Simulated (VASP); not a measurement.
Given:

```
AuCu
1.0
    2.80094     0.00000     0.00000
    0.00000     2.80094     0.00000
    0.00000     0.00000     3.70085
Cu Au
1 1
Cartesian
  0.00000   0.00000   0.00000
  1.40047   1.40047   1.85042
```

The numbers are results of PBE GGA, VASP's PBE PAW potentials (set 64) (plane waves; VASP), not measurements. Run with 500 eV cut-off, 13×13×10 Γ-centred mesh, first-order Methfessel-Paxton smearing of 0.10 eV, potentials Cu Au.

Energy and stress use the plane-wave basis of the starting cell. The starting cell is already compressed: its calculated pressure is about 5.0 GPa.

Question: The ions, cell shape and volume at an external pressure of 10.0 GPa are relaxed. Give the cell that the relaxation ends in.

Answer: 
```
AuCu
1.0
    2.77698     0.00000     0.00000
    0.00000     2.77698     0.00000
    0.00000     0.00000     3.66293
Cu Au
1 1
Direct
  0.00000   0.00000   0.00000
  0.50000   0.50000   0.50000
```
Space group P4/mmm (123), at a tolerance of 0.03 Å.

Question: How do energy and volume change from the first to the last step?

Answer: The energy (σ→0) changes by +18.4 meV/atom and the volume by -2.7 %, in 5 ionic steps.

The compound is CuAu in the L1_0 structure. This run relaxes it under an external pressure of 10 GPa. Symmetry was kept, so distortions that lower it aren't found.
